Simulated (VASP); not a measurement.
OSZICAR of a VASP run on TaC (rock salt):

### OSZICAR
```
       N       E                     dE             d eps       ncg     rms          rms(c)
DAV:   1     0.111813552483E+03    0.11181E+03   -0.85696E+03    22   0.135E+03
DAV:   2    -0.105558592534E+01   -0.11287E+03   -0.10829E+03    22   0.336E+02
DAV:   3    -0.856692360840E+01   -0.75113E+01   -0.59281E+01    44   0.524E+01
DAV:   4    -0.891926239382E+01   -0.35234E+00   -0.33579E+00    22   0.546E+00
DAV:   5    -0.892616736571E+01   -0.69050E-02   -0.66742E-02    28   0.140E+00    0.177E+01
DAV:   6    -0.150190661975E+02   -0.60929E+01   -0.10650E+02    22   0.468E+01    0.225E+01
DAV:   7    -0.219904031345E+01    0.12820E+02   -0.76315E+00    22   0.195E+01    0.153E+01
DAV:   8    -0.173955751420E+01    0.45948E+00   -0.50821E-02    22   0.188E+00    0.149E+01
DAV:   9    -0.319353936644E+01   -0.14540E+01   -0.12693E+01    22   0.436E+00    0.144E+01
DAV:  10    -0.167815217992E+01    0.15154E+01   -0.43893E+00    22   0.675E+00    0.128E+01
DAV:  11    -0.374551563965E+01   -0.20674E+01   -0.15717E+01    22   0.505E+00    0.160E+01
DAV:  12    -0.368719081022E+01    0.58325E-01   -0.61448E-03    22   0.108E+00    0.160E+01
DAV:  13    -0.383860402334E+01   -0.15141E+00   -0.27624E-03    22   0.352E-01    0.162E+01
DAV:  14    -0.335063242310E+01    0.48797E+00   -0.23807E-02    22   0.107E+00    0.158E+01
DAV:  15    -0.299822171248E+01    0.35241E+00   -0.11459E-02    22   0.949E-01    0.156E+01
DAV:  16    -0.176200815502E+01    0.12362E+01   -0.15355E-01    22   0.312E+00    0.148E+01
DAV:  17    -0.395941310971E+01   -0.21974E+01   -0.19986E+01    22   0.935E+00    0.131E+01
DAV:  18    -0.623074866216E+01   -0.22713E+01   -0.38189E-01    22   0.373E+00    0.145E+01
DAV:  19    -0.319646704928E+01    0.30343E+01   -0.15412E+01    22   0.113E+01    0.165E+01
DAV:  20    -0.684209251716E+01   -0.36456E+01   -0.42167E+01    22   0.185E+01    0.165E+01
DAV:  21    -0.342761954408E+01    0.34145E+01   -0.77801E-01    22   0.479E+00    0.127E+01
DAV:  22    -0.466161059703E+01   -0.12340E+01   -0.12795E-01    22   0.169E+00    0.136E+01
DAV:  23    -0.310152537178E+01    0.15601E+01   -0.81962E-01    22   0.818E+00    0.136E+01
DAV:  24    -0.663219685884E+01   -0.35307E+01   -0.34333E+01    22   0.137E+01    0.174E+01
DAV:  25    -0.548226306489E+01    0.11499E+01   -0.38366E+01    22   0.235E+01    0.149E+01
DAV:  26    -0.399429443154E+01    0.14880E+01   -0.20462E+01    22   0.127E+01    0.158E+01
DAV:  27    -0.661541190971E+01   -0.26211E+01   -0.42233E+01    22   0.205E+01    0.153E+01
DAV:  28    -0.267748957353E+01    0.39379E+01   -0.13014E+01    22   0.132E+01    0.148E+01
DAV:  29    -0.676501674474E+01   -0.40875E+01   -0.41048E+01    22   0.179E+01    0.153E+01
DAV:  30    -0.210069170161E+01    0.46643E+01   -0.92164E+00    22   0.127E+01    0.144E+01
DAV:  31    -0.645378721337E+01   -0.43531E+01   -0.37967E+01    22   0.159E+01    0.151E+01
DAV:  32    -0.181799383561E+01    0.46358E+01   -0.69612E+00    22   0.117E+01    0.142E+01
DAV:  33    -0.602920929249E+01   -0.42112E+01   -0.34630E+01    22   0.142E+01    0.148E+01
DAV:  34    -0.166412471089E+01    0.43651E+01   -0.55224E+00    22   0.107E+01    0.141E+01
DAV:  35    -0.562197887689E+01   -0.39579E+01   -0.31624E+01    22   0.129E+01    0.146E+01
DAV:  36    -0.157100398788E+01    0.40510E+01   -0.45469E+00    22   0.986E+00    0.140E+01
DAV:  37    -0.526638856112E+01   -0.36954E+01   -0.28999E+01    22   0.119E+01    0.144E+01
DAV:  38    -0.150531432281E+01    0.37611E+01   -0.38205E+00    22   0.911E+00    0.138E+01
DAV:  39    -0.492282212207E+01   -0.34175E+01   -0.26168E+01    22   0.108E+01    0.142E+01
DAV:  40    -0.148016090285E+01    0.34427E+01   -0.33969E+00    22   0.843E+00    0.136E+01
DAV:  41    -0.460459501322E+01   -0.31244E+01   -0.23613E+01    22   0.998E+00    0.140E+01
DAV:  42    -0.148654179045E+01    0.31181E+01   -0.32241E+00    22   0.784E+00    0.136E+01
DAV:  43    -0.437845808272E+01   -0.28919E+01   -0.22208E+01    22   0.944E+00    0.139E+01
DAV:  44    -0.147084694563E+01    0.29076E+01   -0.29684E+00    22   0.738E+00    0.135E+01
DAV:  45    -0.416046019324E+01   -0.26896E+01   -0.20457E+01    22   0.884E+00    0.137E+01
DAV:  46    -0.146876283815E+01    0.26917E+01   -0.28191E+00    22   0.695E+00    0.135E+01
DAV:  47    -0.398759583334E+01   -0.25188E+01   -0.19259E+01    22   0.839E+00    0.136E+01
DAV:  48    -0.146080439756E+01    0.25268E+01   -0.26616E+00    22   0.659E+00    0.133E+01
DAV:  49    -0.382696294805E+01   -0.23662E+01   -0.18025E+01    22   0.795E+00    0.135E+01
DAV:  50    -0.145944723154E+01    0.23675E+01   -0.25611E+00    22   0.626E+00    0.133E+01
DAV:  51    -0.322099384554E+01   -0.17615E+01   -0.13939E+01    22   0.639E+00    0.132E+01
DAV:  52    -0.161039347965E+01    0.16106E+01   -0.32416E+00    22   0.520E+00    0.142E+01
DAV:  53    -0.305124811389E+01   -0.14409E+01   -0.13581E+01    22   0.632E+00    0.131E+01
DAV:  54    -0.164990391126E+01    0.14013E+01   -0.34210E+00    22   0.498E+00    0.142E+01
DAV:  55    -0.303964898522E+01   -0.13897E+01   -0.13531E+01    22   0.636E+00    0.131E+01
DAV:  56    -0.132740819579E+01    0.17122E+01   -0.10828E+00    22   0.427E+00    0.759E+00
DAV:  57    -0.202480202268E+01   -0.69739E+00   -0.31708E+00    22   0.268E+00    0.125E+01
DAV:  58    -0.267759547573E+01   -0.65279E+00   -0.94322E+00    22   0.471E+00    0.150E+01
DAV:  59    -0.157813622616E+01    0.10995E+01   -0.33183E+00    22   0.461E+00    0.123E+01
DAV:  60    -0.306567903956E+01   -0.14875E+01   -0.11547E+01    22   0.380E+00    0.153E+01
DAV:  61    -0.129426043263E+01    0.17714E+01   -0.44118E-01    22   0.430E+00    0.106E+00
DAV:  62    -0.142359570764E+01   -0.12934E+00   -0.30619E-02    22   0.128E+00    0.115E+01
DAV:  63    -0.211233110203E+01   -0.68874E+00   -0.54868E+00    22   0.225E+00    0.147E+01
DAV:  64    -0.175998190552E+01    0.35235E+00   -0.44597E+00    22   0.386E+00    0.123E+01
DAV:  65    -0.181851614602E+01   -0.58534E-01   -0.40112E+00    22   0.228E+00    0.144E+01
DAV:  66    -0.156043827387E+01    0.25808E+00   -0.28760E+00    22   0.269E+00    0.122E+01
DAV:  67    -0.161336607680E+01   -0.52928E-01   -0.27051E+00    22   0.168E+00    0.143E+01
DAV:  68    -0.164660326552E+01   -0.33237E-01   -0.34552E+00    22   0.246E+00    0.122E+01
DAV:  69    -0.144894676673E+01    0.19766E+00   -0.16859E+00    22   0.159E+00    0.133E+01
DAV:  70    -0.169521023007E+01   -0.24626E+00   -0.35290E+00    22   0.219E+00    0.122E+01
DAV:  71    -0.137570570284E+01    0.31950E+00   -0.11702E+00    22   0.155E+00    0.110E+01
DAV:  72    -0.164074659672E+01   -0.26504E+00   -0.25721E+00    22   0.179E+00    0.122E+01
DAV:  73    -0.139018453434E+01    0.25056E+00   -0.12752E+00    22   0.146E+00    0.116E+01
DAV:  74    -0.160288541746E+01   -0.21270E+00   -0.25124E+00    22   0.175E+00    0.122E+01
DAV:  75    -0.139331774142E+01    0.20957E+00   -0.12932E+00    22   0.139E+00    0.118E+01
DAV:  76    -0.158299018548E+01   -0.18967E+00   -0.24225E+00    22   0.170E+00    0.122E+01
DAV:  77    -0.139782501836E+01    0.18517E+00   -0.13238E+00    22   0.135E+00    0.119E+01
DAV:  78    -0.155844425506E+01   -0.16062E+00   -0.23117E+00    22   0.165E+00    0.121E+01
DAV:  79    -0.139149675667E+01    0.16695E+00   -0.12733E+00    22   0.129E+00    0.117E+01
DAV:  80    -0.152991741979E+01   -0.13842E+00   -0.20916E+00    22   0.155E+00    0.121E+01
DAV:  81    -0.139730078487E+01    0.13262E+00   -0.13118E+00    22   0.124E+00    0.119E+01
DAV:  82    -0.151455646014E+01   -0.11726E+00   -0.20418E+00    22   0.152E+00    0.121E+01
DAV:  83    -0.139085369884E+01    0.12370E+00   -0.12608E+00    22   0.119E+00    0.117E+01
DAV:  84    -0.149149001355E+01   -0.10064E+00   -0.18585E+00    22   0.144E+00    0.120E+01
DAV:  85    -0.138961105451E+01    0.10188E+00   -0.12450E+00    22   0.113E+00    0.116E+01
DAV:  86    -0.146981153190E+01   -0.80200E-01   -0.17209E+00    22   0.137E+00    0.119E+01
DAV:  87    -0.138867697426E+01    0.81135E-01   -0.12281E+00    22   0.108E+00    0.116E+01
DAV:  88    -0.145187200192E+01   -0.63195E-01   -0.16075E+00    22   0.132E+00    0.118E+01
DAV:  89    -0.138561121794E+01    0.66261E-01   -0.11924E+00    22   0.104E+00    0.114E+01
DAV:  90    -0.143525287564E+01   -0.49642E-01   -0.14886E+00    22   0.126E+00    0.116E+01
DAV:  91    -0.137278626668E+01    0.62467E-01   -0.10782E+00    22   0.973E-01    0.109E+01
DAV:  92    -0.140488509859E+01   -0.32099E-01   -0.12278E+00    22   0.113E+00    0.111E+01
DAV:  93    -0.137248770135E+01    0.32397E-01   -0.10288E+00    22   0.902E-01    0.108E+01
DAV:  94    -0.139432579702E+01   -0.21838E-01   -0.11621E+00    22   0.109E+00    0.108E+01
DAV:  95    -0.136584638520E+01    0.28479E-01   -0.95621E-01    22   0.863E-01    0.105E+01
DAV:  96    -0.135453627016E+01    0.11310E-01   -0.87033E-01    22   0.944E-01    0.924E+00
DAV:  97    -0.133809933263E+01    0.16437E-01   -0.62989E-01    22   0.687E-01    0.865E+00
DAV:  98    -0.133390432767E+01    0.41950E-02   -0.57691E-01    22   0.743E-01    0.791E+00
DAV:  99    -0.132604586987E+01    0.78585E-02   -0.45915E-01    22   0.580E-01    0.756E+00
DAV: 100    -0.132335121774E+01    0.26947E-02   -0.43232E-01    22   0.632E-01
   1 F= -.13233512E+01 E0= -.12592282E+01  d E =-.128246E+00
```

Question: Which electronic solver shows in the log?

Answer: It is blocked Davidson (ALGO = Normal, or the opening steps of other solvers). The INCAR had ALGO = Normal.

Question: Can the final energy be trusted as converged?

Answer: The run did not converge; its last values are not results. It stopped with EDIFF = 1E-6, NELM = 100 (PBE GGA, plane waves, VASP's PBE PAW potentials (set 64)).

The compound is TaC in the rock salt structure. The cell was not relaxed at this level. The k-mesh is coarse (spacing up to 2.44 per Å, 2π included), so the numbers may not be converged in it. The electron count is odd and the run is not spin-polarised, which forces a metal.
